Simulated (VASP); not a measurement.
Data:

```
CELL_PARAMETERS angstrom
      0.00000     2.32508     2.32508
      2.32508     0.00000     2.32508
      2.32508     2.32508     0.00000
ATOMIC_POSITIONS crystal
  Na 0.00000 0.00000 0.00000
  F  0.50000 0.50000 0.50000
```

These are HSE06 screened hybrid, VASP's PBE PAW potentials (set 64) (plane waves; VASP 6.6.1) values and carry that method's errors. Settings: 520 eV cut-off, 8×8×8 Γ-centred mesh, Gaussian smearing of 0.050 eV, potentials Na_pv F.

Give the energy at these volumes per atom, relative to the lowest: 11.75, 12.14, 12.53, 12.91, 13.30 Å³.

8.8, 2.2, 0.0, 1.2, 5.8 meV/atom. A third-order Birch-Murnaghan fit gives B0 = 48.6 GPa; five points over so narrow a range don't fix B0′ reliably.

The compound is NaF in the rock salt structure. The cell shown has the volume at the minimum of the HSE06 fit.
